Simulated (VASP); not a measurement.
All values below come from PBEsol GGA, VASP's PBE PAW potentials (set 64) (plane waves; VASP).

Input for VASP

INCAR:
```
SYSTEM = Al3V
PREC = Accurate
ENCUT = 480
EDIFF = 1E-7
NELM = 100
ALGO = Normal
LREAL = .FALSE.
LASPH = .TRUE.
ISMEAR = 1
SIGMA = 0.1
GGA = PS
LMAXMIX = 4
LWAVE = .FALSE.
LCHARG = .FALSE.
ISIF = 3
IBRION = 2
NSW = 40
EDIFFG = -0.01
PSTRESS = 150
```

**KPOINTS**
```
Automatic
0
Gamma
  10 10 10
```

### POSCAR
```
Al3V
1.0
 -1.8679436512   1.8679436512   4.1207658637
  1.8679436512  -1.8679436512   4.1207658637
  1.8679436512   1.8679436512  -4.1207658637
Al V
3 1
Cart
  0.0000000000   0.0000000000   4.1207658637
  0.0000000000   1.8679436512   2.0603829318
  1.8679436512   0.0000000000   2.0603829318
  0.0000000000   0.0000000000   0.0000000000
```

POTCAR, in this order: Al V_sv (PBE.64 set). Program: vasp_std.

The run wrote:

**OSZICAR**
```
       N       E                     dE             d eps       ncg     rms          rms(c)
DAV:   1     0.113170409761E+03    0.11317E+03   -0.10022E+04  3180   0.129E+03
DAV:   2    -0.203275859742E+02   -0.13350E+03   -0.13241E+03  3130   0.333E+02
DAV:   3    -0.256535785852E+02   -0.53260E+01   -0.52420E+01  4229   0.584E+01
DAV:   4    -0.256961929006E+02   -0.42614E-01   -0.42603E-01  3349   0.660E+00
DAV:   5    -0.256970694820E+02   -0.87658E-03   -0.87653E-03  4386   0.974E-01    0.196E+01
DAV:   6    -0.274876409299E+02   -0.17906E+01   -0.86726E+01  4263   0.631E+01    0.198E+01
DAV:   7    -0.231953774201E+02    0.42923E+01   -0.50180E+01  4059   0.548E+01    0.639E+00
DAV:   8    -0.230353279285E+02    0.16005E+00   -0.23421E+00  3635   0.119E+01    0.684E-01
DAV:   9    -0.230324806909E+02    0.28472E-02   -0.28376E-02  3789   0.137E+00    0.398E-01
DAV:  10    -0.230312445396E+02    0.12362E-02   -0.86973E-03  3901   0.697E-01    0.860E-02
DAV:  11    -0.230311747778E+02    0.69762E-04   -0.60949E-04  3592   0.164E-01    0.273E-02
DAV:  12    -0.230311723739E+02    0.24039E-05   -0.30378E-05  3928   0.442E-02    0.164E-02
DAV:  13    -0.230311713205E+02    0.10534E-05   -0.61680E-06  3893   0.175E-02    0.528E-03
DAV:  14    -0.230311711962E+02    0.12428E-06   -0.16660E-06  3572   0.102E-02    0.184E-03
DAV:  15    -0.230311711295E+02    0.66712E-07   -0.12806E-07  1957   0.297E-03
   1 F= -.17646662E+02 E0= -.17646693E+02  d E =-.176467E+02
       N       E                     dE             d eps       ncg     rms          rms(c)
DAV:   1    -0.341069995405E+02   -0.11076E+02   -0.23048E+02  3592   0.195E+02    0.337E+01
DAV:   2    -0.267033735963E+02    0.74036E+01   -0.14879E+02  3793   0.113E+02    0.216E+01
DAV:   3    -0.228295472670E+02    0.38738E+01   -0.66047E+01  3702   0.703E+01    0.971E+00
DAV:   4    -0.222030291764E+02    0.62652E+00   -0.11181E+01  3586   0.335E+01    0.680E+00
DAV:   5    -0.219812627976E+02    0.22177E+00   -0.18595E+00  3560   0.122E+01    0.118E+00
DAV:   6    -0.219829514532E+02   -0.16887E-02   -0.45417E-02  3487   0.197E+00    0.517E-01
DAV:   7    -0.219821220806E+02    0.82937E-03   -0.29993E-03  3867   0.479E-01    0.138E-01
DAV:   8    -0.219819892869E+02    0.13279E-03   -0.16376E-03  3906   0.306E-01    0.313E-02
DAV:   9    -0.219819814283E+02    0.78586E-05   -0.95468E-05  3522   0.653E-02    0.880E-03
DAV:  10    -0.219819809941E+02    0.43415E-06   -0.53537E-06  3613   0.148E-02    0.328E-03
DAV:  11    -0.219819810372E+02   -0.43010E-07   -0.17486E-07  2571   0.323E-03
   2 F= -.17561144E+02 E0= -.17561391E+02  d E =0.855171E-01
       N       E                     dE             d eps       ncg     rms          rms(c)
DAV:   1    -0.280272186339E+02   -0.60452E+01   -0.81948E+01  3658   0.118E+02    0.259E+01
DAV:   2    -0.349974815287E+02   -0.69703E+01   -0.27958E+02  4411   0.142E+02    0.211E+01
DAV:   3    -0.237313823553E+02    0.11266E+02   -0.34860E+01  3815   0.503E+01    0.735E+00
DAV:   4    -0.230351746183E+02    0.69621E+00   -0.14742E+01  4003   0.260E+01    0.573E+00
DAV:   5    -0.228206620325E+02    0.21451E+00   -0.25485E+00  3816   0.136E+01    0.106E+00
DAV:   6    -0.228460293565E+02   -0.25367E-01   -0.10122E-01  4016   0.233E+00    0.191E+00
DAV:   7    -0.228149800440E+02    0.31049E-01   -0.11592E-01  3866   0.267E+00    0.594E-01
DAV:   8    -0.228119172912E+02    0.30628E-02   -0.31111E-02  4136   0.131E+00    0.756E-02
DAV:   9    -0.228118941333E+02    0.23158E-04   -0.21140E-04  3158   0.143E-01    0.468E-02
DAV:  10    -0.228118708913E+02    0.23242E-04   -0.93687E-05  4050   0.713E-02    0.156E-02
DAV:  11    -0.228118682791E+02    0.26122E-05   -0.11799E-05  4001   0.238E-02    0.548E-03
DAV:  12    -0.228118682992E+02   -0.20026E-07   -0.93766E-08  2118   0.246E-03
   3 F= -.17901274E+02 E0= -.17901438E+02  d E =-.254613E+00
       N       E                     dE             d eps       ncg     rms          rms(c)
DAV:   1    -0.228042718560E+02    0.75964E-02   -0.24914E-02  3725   0.201E+00    0.427E-01
DAV:   2    -0.228055376638E+02   -0.12658E-02   -0.54886E-02  3926   0.186E+00    0.484E-01
DAV:   3    -0.228028125017E+02    0.27252E-02   -0.19829E-02  3832   0.108E+00    0.388E-02
DAV:   4    -0.228028022402E+02    0.10262E-04   -0.19706E-04  3179   0.121E-01    0.132E-02
DAV:   5    -0.228028016047E+02    0.63550E-06   -0.13448E-05  3945   0.335E-02    0.103E-02
DAV:   6    -0.228028015603E+02    0.44332E-07   -0.28615E-06  3916   0.162E-02    0.113E-03
DAV:   7    -0.228028015393E+02    0.20986E-07   -0.60611E-08  1888   0.265E-03
   4 F= -.17901391E+02 E0= -.17901557E+02  d E =-.254729E+00
       N       E                     dE             d eps       ncg     rms          rms(c)
DAV:   1    -0.227948715222E+02    0.79300E-02   -0.25623E-02  3704   0.204E+00    0.436E-01
DAV:   2    -0.227961645400E+02   -0.12930E-02   -0.56645E-02  3934   0.189E+00    0.492E-01
DAV:   3    -0.227933579081E+02    0.28066E-02   -0.20424E-02  3832   0.110E+00    0.395E-02
DAV:   4    -0.227933475767E+02    0.10331E-04   -0.20820E-04  3165   0.124E-01    0.135E-02
DAV:   5    -0.227933468670E+02    0.70961E-06   -0.14578E-05  3952   0.349E-02    0.105E-02
DAV:   6    -0.227933468093E+02    0.57754E-07   -0.29761E-06  3910   0.166E-02    0.111E-03
DAV:   7    -0.227933467885E+02    0.20767E-07   -0.57641E-08  1901   0.260E-03
   5 F= -.17901291E+02 E0= -.17901459E+02  d E =-.254629E+00
       N       E                     dE             d eps       ncg     rms          rms(c)
DAV:   1    -0.228168080894E+02   -0.23461E-01   -0.97567E-02  3705   0.406E+00    0.833E-01
DAV:   2    -0.228215806710E+02   -0.47726E-02   -0.20853E-01  4016   0.364E+00    0.930E-01
DAV:   3    -0.228112657239E+02    0.10315E-01   -0.73040E-02  3838   0.207E+00    0.775E-02
DAV:   4    -0.228112121869E+02    0.53537E-04   -0.78517E-04  3144   0.234E-01    0.272E-02
DAV:   5    -0.228112045684E+02    0.76185E-05   -0.87782E-05  3856   0.832E-02    0.220E-02
DAV:   6    -0.228112022646E+02    0.23038E-05   -0.15502E-05  3951   0.367E-02    0.215E-03
DAV:   7    -0.228112022367E+02    0.27969E-07   -0.37271E-07  2800   0.602E-03
   6 F= -.17901330E+02 E0= -.17901488E+02  d E =-.386710E-04
       N       E                     dE             d eps       ncg     rms          rms(c)
DAV:   1    -0.228042814659E+02    0.69208E-02   -0.20425E-02  3705   0.186E+00    0.380E-01
DAV:   2    -0.228052316668E+02   -0.95020E-03   -0.42537E-02  3980   0.164E+00    0.425E-01
DAV:   3    -0.228031256347E+02    0.21060E-02   -0.15358E-02  3831   0.954E-01    0.379E-02
DAV:   4    -0.228031141918E+02    0.11443E-04   -0.16451E-04  3151   0.115E-01    0.116E-02
DAV:   5    -0.228031138120E+02    0.37976E-06   -0.11617E-05  3932   0.307E-02    0.938E-03
DAV:   6    -0.228031137967E+02    0.15334E-07   -0.27400E-06  3932   0.153E-02    0.118E-03
DAV:   7    -0.228031137848E+02    0.11872E-07   -0.10652E-07  1796   0.316E-03
   7 F= -.17901422E+02 E0= -.17901586E+02  d E =-.131462E-03
```

OUTCAR:
```
------------------------ aborting loop because EDIFF is reached ----------------------------------------
  FORCE on cell =-STRESS in cart. coord.  units (eV):
  Direction    XX          YY          ZZ          XY          YZ          ZX
  --------------------------------------------------------------------------------------
  Total        4.9096930      4.9096930      4.8635037      0.0000000     -0.0000000      0.0000000
  in kB      150.2448602    150.2448602    148.8313907      0.0000000     -0.0000000      0.0000000
  external PRESSURE =      -0.2262963 kB  Pullay stress =     150.0000000 kB
  volume of cell :       52.36
      direct lattice vectors                 reciprocal lattice vectors
    -1.810730665  1.810730665  3.992064890     0.000000000  0.276131624  0.125248465
     1.810730665 -1.810730665  3.992064890     0.276131624  0.000000000  0.125248465
     1.810730665  1.810730665 -3.992064890     0.276131624  0.276131624  0.000000000
  FREE ENERGIE OF THE ION-ELECTRON SYSTEM (eV)
  ---------------------------------------------------
  free  energy   TOTEN  =       -22.8031137848 eV

  energy  without entropy=      -22.8036038839  energy(sigma->0) =      -22.80327715
  enthalpy is  TOTEN    =       -17.9014223002 eV   P V=        4.9016914847

 reached required accuracy - stopping structural energy minimisation
```
(Selected blocks of OUTCAR.)

CONTCAR:
```
Al3V
   1.00000000000000
    -1.8107306650983477    1.8107306650983477    3.9920648898095563
     1.8107306650983477   -1.8107306650983477    3.9920648898095563
     1.8107306650983477    1.8107306650983477   -3.9920648898095563
  Al              V
     3     1
Direct
     0.5000000000000000    0.5000000000000000    0.0000000000000000
     0.7500000000000000    0.2500000000000000    0.5000000000000000
     0.2500000000000000    0.7500000000000000    0.5000000000000000
     0.0000000000000000    0.0000000000000000    0.0000000000000000
```

File OUTCAR:
```
 val. band max:       10.2180377130   @ k =  -0.4000   0.4000   0.4000

 cond. band min:      10.2379103376   @ k =   0.0000   0.0000   0.0000


 Fermi energy:        10.2337971780

 k-point     1 :       0.0000    0.0000    0.0000
  band No.  band energies     occupation
      1     -53.2301      2.00000
      2     -27.3066      2.00000
      3     -27.3066      2.00000
      4     -27.1103      2.00000
      5      -1.2019      2.00000
      6       6.9589      2.00000
      7       7.1330      2.00000
      8       7.9210      2.00000
      9       8.3585      2.00000
     10       8.3585      2.00000
     11      10.2379      0.93045
     12      11.8328     -0.00000
     13      11.8328     -0.00000
     14      12.0638     -0.00000
     15      13.8958      0.00000

 k-point     2 :       0.1000   -0.0000    0.0000
  band No.  band energies     occupation
      1     -53.2299      2.00000
      2     -27.3094      2.00000
      3     -27.3064      2.00000
      4     -27.1102      2.00000
      5      -1.0616      2.00000
      6       6.3912      2.00000
      7       7.5157      2.00000
      8       7.8006      2.00000
      9       8.2809      2.00000
     10       8.4393      2.00000
     11       9.9510      2.00047
     12      11.3575     -0.00000
     13      11.8755     -0.00000
     14      12.1732     -0.00000
     15      13.6300      0.00000

 k-point     3 :       0.2000   -0.0000    0.0000
  band No.  band energies     occupation
      1     -53.2295      2.00000
      2     -27.3166      2.00000
      3     -27.3060      2.00000
      4     -27.1099      2.00000
      5      -0.6450      2.00000
      6       5.7031      2.00000
      7       6.8395      2.00000
      8       7.6770      2.00000
      9       8.6382      2.00000
     10       8.7052      2.00000
     11       9.5198      2.00000
     12      10.8006     -0.00000
     13      11.7705     -0.00000
     14      12.6342      0.00000
     15      13.6876      0.00000
...
```

Energy and stress use the plane-wave basis of the starting cell.

The structure comes from a computed database's Al3V entry (I4/mmm); how it stands against other phases isn't given here. This run relaxes it under an external pressure of 15 GPa. Symmetry was kept, so distortions that lower it aren't found. The run is not spin-polarised, so no magnetic state was tried.
